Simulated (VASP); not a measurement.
# MnNi₃, energy at fixed spin moment: which settings are enough?

MnNi₃, Pm-3m (no. 221), 4 atoms in the cell. LDA, fixed spin moment; PAW potentials Ni, Mn_pv (LDA set). VASP 6.6.1.

Wanted: energies at fixed moments within 2 meV/atom; moment left free within 0.12 muB per cell.

Volume against the source cell: 1.

POSCAR:
```
MnNi3
1.0
    3.5930000000      0.0000000000      0.0000000000
    0.0000000000      3.5930000000      0.0000000000
    0.0000000000      0.0000000000      3.5930000000
Ni Mn
3 1
Direct
    0.5000000000      0.5000000000      0.0000000000
    0.5000000000      0.0000000000      0.5000000000
    0.0000000000      0.5000000000      0.5000000000
    0.0000000000      0.0000000000      0.0000000000
```

The series start from Electronic algorithm: Normal; Cutoff (eV): 430; k-point spacing (1/Å): 0.22; Smearing: MP 0.1. Each series keeps the choices made before it, and each single choice may use up half of a tolerance. Times cover all steps of a run.

## Electronic algorithm

| Electronic algorithm | Energies at fixed moments, largest deviation (meV/atom) | Moment left free (muB per cell) | Time (s) |
|---|---|---|---|
| Normal | 0.0 | 4.85 | 108 |
| Fast | 0.0 | 4.85 | 102 |

Chosen: Normal; no other choice that stays within half of the tolerance saves 30 % of the time.

## Cutoff (eV)

| Cutoff (eV) | Energies at fixed moments, largest deviation (meV/atom) | Moment left free (muB per cell) | Time (s) |
|---|---|---|---|
| 300 | 0.4 | 4.84 | 103 |
| 360 | 0.4 | 4.85 | 116 |
| 430 | 0.1 | 4.85 | 108 |
| 520 | 0.0 | 4.85 | 190 |
| 600 (reference) | 0.0 | 4.85 | 227 |

Chosen: 300, the loosest value from which every tighter one stays within half of the tolerance.

## k-point spacing (1/Å)

| k-point spacing (1/Å) | Energies at fixed moments, largest deviation (meV/atom) | Moment left free (muB per cell) |
|---|---|---|
| 0.4 | 13.3 | 4.65 |
| 0.3 | 5.3 | 4.64 |
| 0.22 | 2.8 | 4.84 |
| 0.16 | 1.0 | 4.64 |
| 0.12 (reference) | 0.0 | 4.66 |

Chosen: 0.12; the next looser run is off by more than half of the tolerance, so convergence isn't shown beyond this value.

## Smearing

| Smearing | Energies at fixed moments, largest deviation (meV/atom) | Moment left free (muB per cell) | Time (s) |
|---|---|---|---|
| MP 0.2 | 0.6 | 4.66 | 243 |
| MP 0.1 | 0.6 | 4.66 | 259 |
| MP 0.05 | 0.5 | 4.63 | 237 |
| tetrahedron (reference) | 0.0 | 4.68 | 262 |

Chosen: MP 0.2.

## All choices together

| Input | Energies at fixed moments, largest deviation (meV/atom) | Moment left free (muB per cell) | Time (s) |
|---|---|---|---|
| default cutoff, precision and threshold on a coarse mesh (naive) | 33.0 | 5.23 | 17 |
| chosen settings | 0.8 | 4.66 | 243 |
| reference settings throughout | 0.0 | 4.68 | 664 |

The chosen settings stay within the tolerance of the reference run, but the reference itself isn't shown to be converged in: k-point spacing (1/Å).

Values of the reference run: Energies at fixed moments: 0, -77.86, -206.1, -230.7, -145, 197 meV/atom, against the smallest moment.

## The input

INCAR.step1:
```
SYSTEM = MnNi3
  ALGO = Normal
  EDIFF = 1E-7
  ENCUT = 300
  GGA = CA
  ISIF = 2
  ISMEAR = 1
  ISPIN = 2
  LASPH = .True.
  LCHARG = .False.
  LMAXMIX = 4
  LORBIT = 11
  LREAL = .False.
  LWAVE = .False.
  MAGMOM = 0 0 0 0
  NELM = 200
  NUPDOWN = 0.0
  PREC = Accurate
  SIGMA = 0.2
  VOSKOWN = 1
```

INCAR.step2, as INCAR.step1 but for:
```
- MAGMOM = 0 0 0 0
- NUPDOWN = 0.0
+ MAGMOM = 0.395 0.395 0.395 0.395
+ NUPDOWN = 1.58
```

INCAR.step3 to INCAR.step6 change the same tags again: MAGMOM = 0.79 0.79 0.79 0.79, 1.185 1.185 1.185 1.185, 1.58 1.58 1.58 1.58, 1.975 1.975 1.975 1.975; NUPDOWN = 3.16, 4.74, 6.32, 7.9.

INCAR.step7, as INCAR.step6 but for:
```
- NUPDOWN = 7.9
```

KPOINTS:
```
Automatic mesh
0
Gamma
  15 15 15
  0 0 0
```

Commands (each step's output is kept before the next begins):
```
cat potpaw_LDA.64/Ni/POTCAR potpaw_LDA.64/Mn_pv/POTCAR > POTCAR
cp INCAR.step1 INCAR
mpirun -np 4 vasp_std > vasp.out
rm WAVECAR CHG
cp INCAR.step2 INCAR
mpirun -np 4 vasp_std > vasp.out
rm WAVECAR CHG
cp INCAR.step3 INCAR
mpirun -np 4 vasp_std > vasp.out
rm WAVECAR CHG
cp INCAR.step4 INCAR
mpirun -np 4 vasp_std > vasp.out
rm WAVECAR CHG
cp INCAR.step5 INCAR
mpirun -np 4 vasp_std > vasp.out
rm WAVECAR CHG
cp INCAR.step6 INCAR
mpirun -np 4 vasp_std > vasp.out
rm WAVECAR CHG
cp INCAR.step7 INCAR
mpirun -np 4 vasp_std > vasp.out
```

Limits: Only the total moment is fixed, so points can lie on different arrangements of the site moments.

The chosen input took VASP 6.6.1 243 s on 4 cores (Intel Xeon Platinum 8488C (Sapphire Rapids)), a shared host.
